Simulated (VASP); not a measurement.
# TiNbBAs (R3m) in VASP: single point with r2SCAN

Aim: the single point of TiNbBAs with r2SCAN.

Program: VASP 6.6.1. These are calculated values, not measurements. Logs are shortened: lines on timing, memory, paths and dates and some standing lists are left out, and cuts for length are marked.

## Step 1: The cell of the first run

The structure is trigonal, space group R3m (No. 160). Conventional cell: a = 3.362 Å, b = 3.362 Å, c = 17.924 Å, α = 90.00°, β = 90.00°, γ = 120.00°. Within 3.2 Å of Nb (site symmetry 3m) lie 3 B at 2.30 Å and 3 As at 2.64 Å and 3 Ti at 3.11 Å. As (site symmetry 3m) has 3 Ti at 2.62 Å and 3 Nb at 2.64 Å and 6 As at 3.36 Å and 6 B at 3.53 to 3.60 Å within 3.6 Å. Within 3.2 Å of Ti (site symmetry 3m) lie 3 B at 2.28 Å and 3 As at 2.62 Å and 3 Nb at 3.11 Å. Within 3.0 Å of B (site symmetry 3m) lie 3 Ti at 2.28 Å and 3 Nb at 2.30 Å.

## Step 2: Single point, r2SCAN

The input, POSCAR:

```
TiNbBAs
1.0
    1.6809910717      0.9705206477      5.9747692383
   -1.6809910717      0.9705206477      5.9747692383
    0.0000000000     -1.9410412954      5.9747692383
Nb As Ti B
1 1 1 1
Direct
    0.7329375809      0.7329375809      0.7329375809
    0.4995537484      0.4995537484      0.4995537484
    0.2641173737      0.2641173737      0.2641173737
    0.9972579369      0.9972579369      0.9972579369
```

The input, INCAR.step1:

```
SYSTEM = TiNbBAs
PREC = Accurate
ENCUT = 520
ISMEAR = -1
SIGMA = 0.05
LREAL = .False.
LASPH = .True.
NELM = 80
NBANDS = 24
GGA = PE
ALGO = Normal
EDIFF = 1E-4
LWAVE = .True.
LCHARG = .False.
```

The input, INCAR.step2:

```
SYSTEM = TiNbBAs
PREC = Accurate
ENCUT = 520
EDIFF = 1E-7
ISMEAR = -1
SIGMA = 0.05
LREAL = .False.
LASPH = .True.
NELM = 80
ALGO = Normal
ISIF = 2
LWAVE = .False.
LCHARG = .False.
METAGGA = R2SCAN
LMIXTAU = .True.
NBANDS = 24
ISTART = 1
```

The input, KPOINTS:

```
regular mesh
0
Gamma
  9 9 9
  0 0 0
```

Potentials or basis: VASP PAW PBE potentials, release 64 (Nb_sv, As, Ti_sv, B).

The run is started by

```bash
$ cat potpaw_PBE.64/Nb_sv/POTCAR potpaw_PBE.64/As/POTCAR potpaw_PBE.64/Ti_sv/POTCAR potpaw_PBE.64/B/POTCAR > POTCAR
$ cp INCAR.step1 INCAR
$ mpirun -np 1 vasp_std > vasp.out
$ cp INCAR.step2 INCAR
$ mpirun -np 1 vasp_std > vasp.out
```

OUTCAR:

```text
SYSTEM = TiNbBAs
   PREC = Accurate
   ENCUT = 520
   EDIFF = 1E-7
   ISMEAR = -1
   LREAL = .False.
   LASPH = .True.
   NELM = 80
   ISIF = 2
   METAGGA = R2SCAN
   ISTART = 1

 ion  position               nearest neighbor table
   1  0.733  0.733  0.733-   4 2.30   4 2.30   4 2.30   2 2.64   2 2.64   2 2.64
   2  0.500  0.500  0.500-   3 2.62   3 2.62   3 2.62   1 2.64   1 2.64   1 2.64
   3  0.264  0.264  0.264-   4 2.28   4 2.28   4 2.28   2 2.62   2 2.62   2 2.62
   4  0.997  0.997  0.997-   3 2.28   3 2.28   3 2.28   1 2.30   1 2.30   1 2.30

  LATTYP: Found a trigonal (rhomboedric) cell.
 ALAT       =     6.2821579701
 COS(alpha) =     0.8567999718

  Lattice vectors:

 A1 = (   1.6809910717,   0.9705206477,   5.9747692383)
 A2 = (  -1.6809910717,   0.9705206477,   5.9747692383)
 A3 = (   0.0000000000,  -1.9410412954,   5.9747692383)

Analysis of symmetry for initial positions (statically):
=====================================================================
 Subroutine PRICEL returns:
 Original cell was already a primitive cell.

 Routine SETGRP: Setting up the symmetry group for a
 trigonal (rhombohedral) supercell.

 Subroutine GETGRP returns: Found  6 space group operations
 (whereof  6 operations were pure point group operations)
 out of a pool of 12 trial point group operations.

The static configuration has the point symmetry C_3v.

Analysis of symmetry for dynamics (positions and initial velocities):
=====================================================================
 Subroutine PRICEL returns:
 Original cell was already a primitive cell.

 Routine SETGRP: Setting up the symmetry group for a
 trigonal (rhombohedral) supercell.

 Subroutine GETGRP returns: Found  6 space group operations
 (whereof  6 operations were pure point group operations)
 out of a pool of 12 trial point group operations.

The dynamic configuration has the point symmetry C_3v.

 Subroutine INISYM returns: Found  6 space group operations
 (whereof  6 operations are pure point group operations),
 and found     1 'primitive' translations

----------------------------------------------------------------------------------------

                                     Primitive cell

  volume of cell :      58.4847

  direct lattice vectors                    reciprocal lattice vectors
[... 87 lines left out ...]
   LSORBIT =      F    spin-orbit coupling
   LASPH  =      T    aspherical Exc in radial PAW
   ENCUT  =  520.0 eV  38.22 Ry    6.18 a.u.  11.68 11.68 11.68*2*pi/ulx,y,z
   NELM   =     80;   NELMIN=  2; NELMDL=  0     # of ELM steps
   EDIFF  = 0.1E-06   stopping-criterion for ELM
   LREAL  =      F    real-space projection
   EDIFFG = 0.1E-05   stopping-criterion for IOM
   NSW    =      0    number of steps for IOM
   IBRION =     -1    ionic relax: 0-MD 1-quasi-New 2-CG
   NFREE  =      0    steps in history (QN), initial steepest desc. (CG)
   ISIF   =      2    stress and relaxation
   ISYM   =      2    0-nonsym 1-usesym 2-fastsym
   POTIM  = 0.5000    time-step for ionic-motion
   TEBEG  =    0.0;   TEEND  =   0.0 temperature during run
   PSTRESS=    0.0 pullay stress
   NELECT =      33.0000    total number of electrons
   NUPDOWN=      -1.0000    fix difference up-down
   EMIN   =  10.00;   EMAX   =-10.00  energy-range for DOS
   EFERMI =   0.00;   METHOD = LEGACY
   ISMEAR =    -1;   SIGMA  =   0.05  broadening in eV -4-tet -1-fermi 0-gaus
   EFERMI_NEDOS =   21; number of points for ismear=-14 and -15
   IALGO  =     38    algorithm
   IMIX   =      4    mixing-type and parameters
     AMIX     =   0.40;   BMIX     =  1.00
     AMIX_MAG =   1.60;   BMIX_MAG =  1.00
  volume/ion in A,a.u.               =      14.62        98.67
  Fermi-wavevector in a.u.,A,eV,Ry     =   1.352795  2.556412 24.899396  1.830054
  Thomas-Fermi vector in A             =   2.480104
   LORBIT       =      0    0 simple, 1 ext, 2 COOP (PROOUT), +10 PAW based schemes
   METAGGA = R2SCAN    functional components
   LHFCALC =     F    Hartree Fock is set to
   AEXX    =    0.0000 exact exchange contribution
   IVDW    =     0    specifies the selected vdW correction
   LEPSILON=     F    determine dielectric tensor
   LRPA    =     F    only Hartree local field effects (RPA)
 non-spin polarized calculation
  energy-cutoff  :      520.00
  volume of cell :       58.48
 maximum number of plane-waves:      1594
   NGX = 23   NGY = 23   NGZ = 23

 number of electron      32.9999999 magnetization

 Free energy of the ion-electron system (eV)
  ---------------------------------------------------
  ext. energy  EPLUGINS =         0.00000000
  ---------------------------------------------------
  free energy    TOTEN  =       -62.66177305 eV

  energy without entropy =      -62.64201347  energy(sigma->0) =      -62.65189326

 E-fermi :   9.0108     XC(G=0): -12.6262

 val. band max:        9.0071053988   @ k =  -0.4444   0.3333   0.2222
 cond. band min:       9.0178541365   @ k =  -0.3333  -0.4444   0.2222
 fundamental gap:      0.0107487377
 Fermi energy:         9.0107511895

 k-point     1 :       0.0000    0.0000    0.0000
  band No.  band energies     occupation
      1     -50.3441      2.00000
      2     -48.0008      2.00000
      3     -25.6216      2.00000
      4     -25.4870      2.00000
      5     -25.4870      2.00000
      6     -23.4047      2.00000
[... 637 lines left out ...]
     23      12.4753      0.00000
     24      13.2015      0.00000

 [... further k-points ...]

------------------------ aborting loop because EDIFF is reached ----------------------------------------

  FORCE on cell =-STRESS in cart. coord.  units (eV):
  Direction    XX          YY          ZZ          XY          YZ          ZX
  --------------------------------------------------------------------------------------
  -------------------------------------------------------------------------------------
  Total        0.0560934      0.0560934      0.0593055      0.0000000     -0.0000000      0.0000000
  in kB        1.5366678      1.5366678      1.6246618      0.0000000     -0.0000000      0.0000000
  external PRESSURE =       1.5659991 kB  Pullay stress =       0.0000000 kB

 VOLUME and BASIS-vectors are now :
 -----------------------------------------------------------------------------
  energy-cutoff  :      520.00
  volume of cell :       58.48
      direct lattice vectors                 reciprocal lattice vectors
     1.680991072  0.970520648  5.974769238     0.297443579  0.171729130  0.055790160
    -1.680991072  0.970520648  5.974769238    -0.297443579  0.171729130  0.055790160
     0.000000000 -1.941041295  5.974769238     0.000000000 -0.343458260  0.055790160

 POSITION                                       TOTAL-FORCE (eV/Angst)
 -----------------------------------------------------------------------------------
      0.00000      0.00000     13.13740         0.000000     -0.000000     -0.002009
      0.00000      0.00000      8.95416         0.000000     -0.000000     -0.014027
      0.00000      0.00000      4.73412         0.000000     -0.000000     -0.001777
      0.00000      0.00000     17.87516         0.000000      0.000000      0.017813
 -----------------------------------------------------------------------------------
    total drift:                                0.000000      0.000000      0.000178

  FREE ENERGIE OF THE ION-ELECTRON SYSTEM (eV)
  ---------------------------------------------------
  free  energy   TOTEN  =       -62.6617730472 eV

  energy  without entropy=      -62.6420134679  energy(sigma->0) =      -62.65189326
```

OUTCAR.step1:

```text
SYSTEM = TiNbBAs
   PREC = Accurate
   ENCUT = 520
   ISMEAR = -1
   LREAL = .False.
   LASPH = .True.
[... 876 lines left out ...]
      0.00000      0.00000      8.95416         0.000000      0.000000      0.024781
      0.00000      0.00000      4.73412         0.000000      0.000000      0.108618
      0.00000      0.00000     17.87516         0.000000      0.000000     -0.022699
 -----------------------------------------------------------------------------------
    total drift:                                0.000000      0.000000      0.009039

  FREE ENERGIE OF THE ION-ELECTRON SYSTEM (eV)
  ---------------------------------------------------
  free  energy   TOTEN  =       -31.8885568253 eV

  energy  without entropy=      -31.8680031786  energy(sigma->0) =      -31.87828000
```

Run time: 12 min. Hardware: 1 thread of Intel Xeon 6975P-C (Granite Rapids), shared host; peak memory 0.47 GiB.

What came out:

```
Free energy            : -62.6618 eV
Pressure               : 0.2 GPa
Largest force          : 0.018 eV/Å
Band gap on the k mesh : zero (an odd number of electrons rules out a gap without spin polarisation)
```

Forces in eV/Å, atoms in the order of the input:
```
Nb   0.000  0.000 -0.002
As   0.000  0.000 -0.014
Ti   0.000  0.000 -0.002
B    0.000  0.000  0.018
```

Caveat: the PAW data sets were made with another functional, which shifts forces and pressure a little.
